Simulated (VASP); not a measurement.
# PbO2: structure and properties in VASP, part 2 of 6

What structure does PbO2 take at this level, and what are its properties? The start is a computed cell from the Materials Project.

VASP 6.6.1, plane waves and PAW; the level of theory is named at each step.

So far. Step 2 (Relaxing cell and atoms (PBE + D4)): It ends with a largest force of 0.009 eV/Å and a pressure of -0.06 GPa. Step 3 (Second relaxation): It ends with a largest force of 0.009 eV/Å and a pressure of -0.06 GPa. The volume moved by under 0.01 %: the run met its threshold at the first step.

## 4. Single point with fields (PBE + D4)

Level of this step: PBE with D4; plane waves and PAW (Pb_d, O) (VASP).

The relaxed cell gets a fresh self-consistent run, on a basis set for its own volume, to fix the density and to check the remaining stress.

INCAR

```
SYSTEM = PbO2
PREC = Accurate
ENCUT = 520
EDIFF = 1E-06
NELM = 100
ISMEAR = 0
SIGMA = 0.05
LREAL = .FALSE.
ALGO = Normal
GGA = PE
IVDW = 13
NBANDS = 32
LORBIT = 11
LWAVE = .FALSE.
LCHARG = .TRUE.
ISIF = 2
LELF = .TRUE.
LVHAR = .TRUE.
```

POSCAR

```
PbO2
1.0
    5.0233850701      0.0000000000      0.0000000000
    0.0000000000      5.0233850701      0.0000000000
    0.0000000000      0.0000000000      3.4426785640
Pb O
2 4
Direct
    0.5000000000      0.5000000000      0.5000000000
    0.0000000000      0.0000000000      0.0000000000
    0.6926567864      0.6926567864      0.0000000000
    0.8073432136      0.1926567864      0.5000000000
    0.1926567864      0.8073432136      0.5000000000
    0.3073432136      0.3073432136      0.0000000000
```

KPOINTS

```
Automatic mesh
0
Gamma
4 4 6
0 0 0
```

PAW data sets: Pb_d and O (PBE family, release 64).

On the command line:

```
$ mpirun -np 2 vasp_std
```

The program printed:

```text
[banner, memory and clock lines left out]
running    2 mpi-ranks, on    1 nodes
 distrk:  each k-point on    2 cores,    1 groups
 distr:  one band on    1 cores,    2 groups

 POSCAR found type information on POSCAR PbO
 POSCAR found :  2 types and       6 ions
 LDA part: xc-table for (Slater+PW92), standard interpolation
 POSCAR, INCAR and KPOINTS ok, starting setup
 FFT: planning ... GRIDC
 FFT: planning ... GRID_SOFT
 FFT: planning ... GRID
 WAVECAR not read
 entering main loop
       N       E                     dE             d eps       ncg     rms          rms(c)
[... 1 cycle as in an earlier step ...]
DAV:   2     0.502477942848E+02   -0.62128E+03   -0.59729E+03  1712   0.532E+02
DAV:   3    -0.339986622287E+02   -0.84246E+02   -0.82344E+02  1976   0.215E+02
DAV:   4    -0.373948940104E+02   -0.33962E+01   -0.33853E+01  1864   0.475E+01
DAV:   5    -0.375453036210E+02   -0.15041E+00   -0.15038E+00  2088   0.932E+00    0.140E+01
DAV:   6    -0.318606052695E+02    0.56847E+01   -0.23667E+01  2376   0.546E+01    0.460E+00
DAV:   7    -0.318785545838E+02   -0.17949E-01   -0.17811E+00  1840   0.104E+01    0.277E+00
DAV:   8    -0.318741478996E+02    0.44067E-02   -0.47581E-01  2408   0.651E+00    0.124E+00
DAV:   9    -0.318430561853E+02    0.31092E-01   -0.11816E-01  2488   0.424E+00    0.135E-01
DAV:  10    -0.318448413133E+02   -0.17851E-02   -0.11246E-02  1768   0.611E-01    0.109E-01
DAV:  11    -0.318448218303E+02    0.19483E-04   -0.30783E-04  2384   0.193E-01    0.459E-02
DAV:  12    -0.318448042982E+02    0.17532E-04   -0.64541E-05  2080   0.531E-02    0.135E-02
DAV:  13    -0.318448031414E+02    0.11567E-05   -0.73306E-06  1960   0.265E-02    0.255E-03
DAV:  14    -0.318448028431E+02    0.29829E-06   -0.90579E-07  1168   0.163E-02
   1 F= -.33365344E+02 E0= -.33365319E+02  d E =-.505736E-04
```

It took 15 s on 2 MPI ranks of Intel Xeon 6975P-C (Granite Rapids), shared host; peak memory 0.34 GiB.

Parts of OUTCAR (step 4):

```text
 Found     24 irreducible k-points:

   NELECT =      52.0000    total number of electrons

 E-fermi :   3.9936

  DFT-D4 for vdW energy calculation

  Edisp (eV):   -1.52054

  Total      -0.04866    -0.04866     0.00347    -0.00000     0.00000     0.00000
  in kB      -0.89742    -0.89742     0.06408    -0.00000     0.00000     0.00000
  external pressure =       -0.58 kB  Pullay stress =        0.00 kB

 POSITION                                       TOTAL-FORCE (eV/Angst)
 -----------------------------------------------------------------------------------
      2.51169      2.51169      1.72134         0.000000      0.000000     -0.000000
      0.00000      0.00000      0.00000         0.000000      0.000000     -0.000000
      3.47948      3.47948      0.00000        -0.006566     -0.006566     -0.000000
      4.05560      0.96779      1.72134         0.006566     -0.006566     -0.000000
      0.96779      4.05560      1.72134        -0.006566      0.006566      0.000000
      1.54390      1.54390      0.00000         0.006566      0.006566      0.000000
 -----------------------------------------------------------------------------------
    total drift:                                0.000000     -0.000000      0.000000

  FREE ENERGIE OF THE ION-ELECTRON SYSTEM (eV)
  ---------------------------------------------------
  free  energy   TOTEN  =       -33.3653442298 eV

  energy  without entropy=      -33.3652936562  energy(sigma->0) =      -33.36531894

[... 17 parts as in an earlier step ...]
```

Numbers from this step:

```
SCF cycles : 14
```

Valence electrons inside each PAW sphere by angular momentum. Sphere charges, by row:

```csv
atom,s (e),p (e),d (e),tot (e)
Pb1,1.045,0.753,10.02,11.82
Pb2,1.045,0.753,10.02,11.82
O3,1.58,3.378,0,4.958
O4,1.58,3.378,0,4.958
O5,1.58,3.378,0,4.958
O6,1.58,3.378,0,4.958
```

Valence density in the ab plane at fractional z = 0.000, with atoms of Pb and O within 0.2 Å of it. It is the smooth field of the valence electrons, not physical close to the nuclei.

Values in e/Å³, 14 rows by 14 columns, each cell a mean:
```
6.5 4.1 1.4 0.3 0.1 0.0 0.0 0.0 0.1 0.1 0.2 0.7 2.5 5.5
2.9 1.8 0.6 0.2 0.1 0.0 0.0 0.1 0.3 0.5 0.5 0.6 1.2 2.5
0.7 0.5 0.2 0.1 0.0 0.0 0.1 0.3 1.0 2.4 2.2 1.1 0.6 0.7
0.2 0.1 0.1 0.0 0.0 0.0 0.1 0.5 2.5 6.1 5.6 2.2 0.5 0.2
0.1 0.0 0.0 0.0 0.0 0.1 0.1 0.5 2.4 6.0 6.1 2.4 0.5 0.1
0.0 0.0 0.0 0.1 0.1 0.1 0.1 0.3 1.1 2.4 2.5 1.0 0.3 0.1
0.0 0.0 0.1 0.2 0.3 0.2 0.2 0.2 0.3 0.5 0.5 0.3 0.1 0.0
0.0 0.1 0.3 0.9 1.3 0.9 0.4 0.2 0.1 0.1 0.1 0.1 0.0 0.0
0.1 0.2 0.8 3.1 5.1 3.3 0.9 0.2 0.1 0.1 0.0 0.0 0.0 0.0
0.1 0.3 1.1 4.4 7.3 5.1 1.3 0.3 0.1 0.0 0.0 0.0 0.1 0.1
0.4 0.4 0.8 2.5 4.4 3.1 0.9 0.2 0.1 0.0 0.0 0.1 0.2 0.3
1.7 1.1 0.7 0.8 1.1 0.8 0.3 0.1 0.0 0.0 0.1 0.2 0.6 1.4
4.8 3.1 1.1 0.4 0.3 0.2 0.1 0.0 0.0 0.0 0.1 0.5 1.8 4.1
7.9 4.8 1.7 0.4 0.1 0.1 0.0 0.0 0.0 0.1 0.2 0.7 2.9 6.5
```
Columns run along a (5.0 Å), rows up along b (5.0 Å). Atoms in or near the plane, at fractional coordinates: Pb at (0.00, 0.00), O at (0.69, 0.69), O at (0.31, 0.31).

Electrostatic potential energy in the ab plane at fractional z = 0.000, with atoms of Pb and O within 0.2 Å of it. With pseudopotentials it is smooth inside the atoms' cores, unlike the true potential.

Ten even steps from '_' (-79 eV) to '@' (7 eV), each cell a mean:
```
__..++%%@@@@@@@@@@@@@@##--__
::==##@@@@@@@@@@@@@@@@%%++--
####%%@@@@@@@@@@@@****%%%%##
@@@@@@@@@@@@@@@@**----**@@@@
@@@@@@@@@@@@@@@@**----**@@@@
@@@@@@@@@@@@@@@@%%****@@@@@@
@@@@@@@@@@@@@@@@@@@@@@@@@@@@
@@@@@@@@%%%%@@@@@@@@@@@@@@@@
@@@@@@**--++%%@@@@@@@@@@@@@@
@@@@%%==----%%@@@@@@@@@@@@@@
%%%%%%**==**@@@@@@@@@@@@@@%%
==**%%%%%%@@@@@@@@@@@@%%##++
__::**%%@@@@@@@@@@@@@@##==..
____==%%@@@@@@@@@@@@@@##::__
```
Columns run along a (5.0 Å; values clipped at the 3rd and 97th percentile), rows up along b (5.0 Å). Atoms in or near the plane, at fractional coordinates: Pb at (0.00, 0.00), O at (0.69, 0.69), O at (0.31, 0.31).

ELF in the ab plane at fractional z = 0.000, with atoms of Pb and O within 0.2 Å of it. It is the smooth field of the valence electrons, not physical close to the nuclei.

Ten even steps from '0' (0.01) to '9' (0.84), each cell a mean:
```
01420000222330
23310004776343
33200017999733
11000028977962
00000016967972
00000003799972
00355301368740
03899840012100
05998883000000
14985895000000
22698995000012
34369983000234
12424530001331
21321000001320
```
Columns run along a (5.0 Å), rows up along b (5.0 Å). Atoms in or near the plane, at fractional coordinates: Pb at (0.00, 0.00), O at (0.69, 0.69), O at (0.31, 0.31).

In this run the pressure is -0.06 GPa, small enough to go on; single stress components reach 0.09 GPa.

## 5. Band structure (PBE + D4)

The mesh alone shows little of the dispersion and can miss band extrema, so KPOINTS_OPT adds a path through the symmetry points after the self-consistent cycle.

INCAR

```
SYSTEM = PbO2
PREC = Accurate
ENCUT = 520
EDIFF = 1E-06
NELM = 100
ISMEAR = 0
SIGMA = 0.05
LREAL = .FALSE.
ALGO = Normal
GGA = PE
IVDW = 13
NBANDS = 42
LORBIT = 11
LWAVE = .FALSE.
LCHARG = .FALSE.
KPAR = 2
```

POSCAR is that of step 4.

KPOINTS is that of step 4.

KPOINTS_OPT

```
Line mode
16
Line-mode
Reciprocal
  0.00000000   0.00000000   0.00000000 GAMMA
  0.00000000   0.50000000   0.00000000 X

  0.00000000   0.50000000   0.00000000 X
  0.50000000   0.50000000   0.00000000 M

  0.50000000   0.50000000   0.00000000 M
  0.00000000   0.00000000   0.00000000 GAMMA

  0.00000000   0.00000000   0.00000000 GAMMA
  0.00000000   0.00000000   0.50000000 Z

  0.00000000   0.00000000   0.50000000 Z
  0.00000000   0.50000000   0.50000000 R

  0.00000000   0.50000000   0.50000000 R
  0.50000000   0.50000000   0.50000000 A

  0.50000000   0.50000000   0.50000000 A
  0.00000000   0.00000000   0.50000000 Z

  0.00000000   0.50000000   0.00000000 X
  0.00000000   0.50000000   0.50000000 R

  0.50000000   0.50000000   0.00000000 M
  0.50000000   0.50000000   0.50000000 A
```

On the command line:

```
$ mpirun -np 2 vasp_std
```

The program printed:

```text
[... set-up lines as in an earlier step ...]
 entering main loop
       N       E                     dE             d eps       ncg     rms          rms(c)
DAV:   1     0.668410368362E+03    0.66841E+03   -0.24543E+04  2016   0.150E+03
DAV:   2     0.561120775023E+02   -0.61230E+03   -0.56488E+03  2120   0.435E+02
DAV:   3    -0.332075163648E+02   -0.89320E+02   -0.86108E+02  2406   0.176E+02
DAV:   4    -0.374020173573E+02   -0.41945E+01   -0.41703E+01  2366   0.405E+01
DAV:   5    -0.375446081615E+02   -0.14259E+00   -0.14253E+00  2576   0.793E+00    0.140E+01
DAV:   6    -0.318777474039E+02    0.56669E+01   -0.13718E+01  3044   0.417E+01    0.458E+00
DAV:   7    -0.318804957425E+02   -0.27483E-02   -0.15515E+00  2396   0.820E+00    0.278E+00
DAV:   8    -0.318683748988E+02    0.12121E-01   -0.32954E-01  2738   0.437E+00    0.119E+00
DAV:   9    -0.318431507664E+02    0.25224E-01   -0.50398E-02  3022   0.265E+00    0.140E-01
DAV:  10    -0.318449140675E+02   -0.17633E-02   -0.10935E-02  2150   0.505E-01    0.131E-01
DAV:  11    -0.318448285135E+02    0.85554E-04   -0.27881E-04  3086   0.142E-01    0.576E-02
DAV:  12    -0.318448061419E+02    0.22372E-04   -0.59648E-05  2558   0.538E-02    0.183E-02
DAV:  13    -0.318448041491E+02    0.19928E-05   -0.71694E-06  2386   0.345E-02    0.438E-03
DAV:  14    -0.318448029267E+02    0.12224E-05   -0.22094E-06  2016   0.106E-02    0.171E-03
DAV:  15    -0.318448030635E+02   -0.13681E-06   -0.32453E-07  1158   0.477E-03
   1 F= -.33365344E+02 E0= -.33365319E+02  d E =-.505709E-04
 Start KPOINTS_OPT (optional k-point list driver)
k-point batch [1-24\144]
       N       E                     dE             ncg
DAV:   1     0.984252091839E+04   -0.42259E+04     2024
DAV:   2    -0.451216975422E+04   -0.14355E+05     2064
DAV:   3    -0.672110634814E+04   -0.22089E+04     2358
DAV:   4    -0.683735323393E+04   -0.11625E+03     2408
DAV:   5    -0.684117129216E+04   -0.38181E+01     2608
DAV:   6    -0.684134344397E+04   -0.17215E+00     2724
DAV:   7    -0.684135091900E+04   -0.74750E-02     2862
DAV:   8    -0.684135095384E+04   -0.34835E-04     2658
DAV:   9    -0.684135095428E+04   -0.44088E-06     1646
[...]
k-point batch [121-144\144]
       N       E                     dE             ncg
DAV:   1     0.951170588869E+04   -0.28709E+05     2032
DAV:   2    -0.473036782680E+04   -0.14242E+05     2096
DAV:   3    -0.687783921936E+04   -0.21475E+04     2382
DAV:   4    -0.698600493219E+04   -0.10817E+03     2366
DAV:   5    -0.698965145823E+04   -0.36465E+01     2692
DAV:   6    -0.698978606880E+04   -0.13461E+00     2638
DAV:   7    -0.698979028460E+04   -0.42158E-02     2778
DAV:   8    -0.698979032983E+04   -0.45233E-04     2542
DAV:   9    -0.698979033017E+04   -0.33906E-06     1564
```

The job ended after 84 s (2 MPI ranks; peak memory 0.54 GiB).

OUTCAR, selected parts (step 5):

```text
   k-points           NKPTS =     24   k-points in BZ     NKDIM =     24   number of bands    NBANDS=     42

   NELECT =      52.0000    total number of electrons

 E-fermi :   3.9936

 k-point     1 :       0.0000    0.0000    0.0000
  band No.  band energies     occupation
    ...
     22       3.2385      2.00000
     23       3.3341      2.00000
     24       3.3341      2.00000
     25       3.4158      2.00000
     26       3.4158      2.00000
     27       4.0727      0.02525
     28       7.9964      0.00000
     29       9.7524      0.00000
     30       9.7524      0.00000
     31      13.5896      0.00000
    ...

  DFT-D4 for vdW energy calculation

  Edisp (eV):   -1.52054

  Total      -0.04224    -0.04224     0.00998    -0.00000     0.00000     0.00000
  in kB      -0.77896    -0.77896     0.18400    -0.00000     0.00000     0.00000
  external pressure =       -0.46 kB  Pullay stress =        0.00 kB

 POSITION                                       TOTAL-FORCE (eV/Angst)
 -----------------------------------------------------------------------------------
      2.51169      2.51169      1.72134         0.000000     -0.000000      0.000000
      0.00000      0.00000      0.00000         0.000000     -0.000000      0.000000
      3.47948      3.47948      0.00000        -0.006561     -0.006561     -0.000000
      4.05560      0.96779      1.72134         0.006561     -0.006561      0.000000
      0.96779      4.05560      1.72134        -0.006561      0.006561      0.000000
      1.54390      1.54390      0.00000         0.006561      0.006561      0.000000
 -----------------------------------------------------------------------------------
    total drift:                                0.000000     -0.000000      0.000000

  FREE ENERGIE OF THE ION-ELECTRON SYSTEM (eV)
  ---------------------------------------------------
  free  energy   TOTEN  =       -33.3653444502 eV

  energy  without entropy=      -33.3652938793  energy(sigma->0) =      -33.36531916

[... 9 parts as in an earlier step ...]

[... 7 further parts left out ...]
```

The k-mesh is coarse for a metal. Spin-orbit coupling is off here; it can split and shift levels that hold much weight on Pb by tenths of an eV or more. Off the labelled points, the distance between valence and conduction band changes from one point of the path to the next by more than its own size. This is read as a crossing, and the least sampled distance of 0.10 eV as a residue of the sampling; a gap narrower than this sampling can resolve is not excluded. The electron count would fill whole bands, but the bands touch or overlap. That can be a semimetal, a small gap that the functional closes or, with several bands partly filled, an ordinary metal.

This step gave:

```yaml
scf_cycles: 15
bands: 42
pressure: -0.04580 GPa
metallic_judged_on_the_points_sampled: 1
least_gap_as_sampled_read_here_as_a_crossing: 0.03560 eV
```

The electronic bands at the labelled points (eV, zero at the valence-band top; v1 is the highest filled band, c1 the lowest empty one):

| point | v4 | v3 | v2 | v1 | c1 | c2 | c3 | c4 |
| --- | --- | --- | --- | --- | --- | --- | --- | --- |
| Γ | -0.63 | -0.63 | -0.55 | -0.55 | 0.11 | 4.03 | 5.79 | 5.79 |
| 0.53 of the way | -0.66 | -0.64 | -0.48 | -0.13 | 0.60 | 3.50 | 6.06 | 6.13 |
| X | -0.66 | -0.66 | -0.34 | -0.34 | 2.25 | 2.25 | 6.39 | 6.39 |
| 0.53 of the way | -0.67 | -0.67 | -0.41 | -0.41 | 2.47 | 2.47 | 6.54 | 6.54 |
| M | -0.68 | -0.68 | -0.44 | -0.44 | 2.63 | 2.63 | 6.63 | 6.63 |
| 0.53 of the way | -0.66 | -0.65 | -0.51 | -0.19 | 1.08 | 3.35 | 6.23 | 6.26 |
| Γ | -0.63 | -0.63 | -0.55 | -0.55 | 0.11 | 4.03 | 5.79 | 5.79 |
| 0.47 of the way | -1.72 | -0.51 | -0.51 | -0.21 | 1.38 | 4.26 | 7.36 | 7.36 |
| Z | -1.04 | -1.04 | -0.73 | -0.73 | 3.55 | 3.55 | 8.76 | 8.76 |
| 0.47 of the way | -0.91 | -0.91 | -0.68 | -0.68 | 3.66 | 3.66 | 7.95 | 7.95 |
| R | -0.71 | -0.71 | -0.22 | -0.22 | 3.85 | 3.85 | 7.21 | 7.21 |
| 0.53 of the way | -0.63 | -0.63 | -0.57 | -0.57 | 3.12 | 3.12 | 7.82 | 7.82 |
| A | -0.62 | -0.62 | -0.47 | -0.47 | 2.66 | 2.66 | 8.26 | 8.26 |
| 0.47 of the way | -0.78 | -0.73 | -0.59 | -0.39 | 3.21 | 3.62 | 7.15 | 8.98 |
| Z | -1.04 | -1.04 | -0.73 | -0.73 | 3.55 | 3.55 | 8.76 | 8.76 |
| jump to X | -0.66 | -0.66 | -0.34 | -0.34 | 2.25 | 2.25 | 6.39 | 6.39 |
| 0.47 of the way | -0.74 | -0.74 | -0.48 | -0.48 | 3.03 | 3.03 | 7.61 | 7.61 |
| R | -0.71 | -0.71 | -0.22 | -0.22 | 3.85 | 3.85 | 7.21 | 7.21 |
| jump to M | -0.68 | -0.68 | -0.44 | -0.44 | 2.63 | 2.63 | 6.63 | 6.63 |
| 0.47 of the way | -0.51 | -0.51 | -0.45 | -0.45 | 2.76 | 2.76 | 7.66 | 7.66 |
| A | -0.62 | -0.62 | -0.47 | -0.47 | 2.66 | 2.66 | 8.26 | 8.26 |

Of the projections kept (Pb, O), the largest for each band there, as a share of the weight inside these atoms' spheres; weight between the spheres isn't counted:

```
point      v4      v3      v2      v1      c1      c2       c3       c4
    Γ  O 0.90  O 0.90  O 1.00  O 1.00  O 1.00  O 0.54  Pb 0.81  Pb 0.81
    X  O 0.91  O 0.91  O 0.98  O 0.98  O 0.60  O 0.60  Pb 0.74  Pb 0.74
    M  O 0.89  O 0.89  O 0.97  O 0.97  O 0.59  O 0.59  Pb 0.54  Pb 0.54
    Γ  O 0.90  O 0.90  O 1.00  O 1.00  O 1.00  O 0.54  Pb 0.81  Pb 0.81
    Z  O 0.98  O 0.98  O 0.96  O 0.96  O 0.60  O 0.60   O 0.57   O 0.57
    R  O 1.00  O 1.00  O 0.91  O 0.91  O 0.62  O 0.62  Pb 0.69  Pb 0.69
```

There is no gap at this level: valence and conduction bands touch or overlap by little, or lie apart by less than the smearing. Semilocal levels underestimate gaps, so a small one may be lost here.

(Continued in part 3 of 6.)

[Lines on the potential files, build, host, timing and source positions are cut from VASP's logs without a mark.]

[Logs are printed without paths, hosts, clocks, repeated set-up lines and the standing remarks that a program may print on its own settings, such as how far it seeks lower states.]

[Hosts, paths, dates, database ids (printed as entryN), source tags and the programs' standing remarks are cut or masked in the printed files.]

[A measured line is paired with the nearest computed mode of its activity, which favours agreement.]

[In band tables of VASP the shares of atoms and orbitals are scaled to a sum of 1 inside the atoms' spheres.]
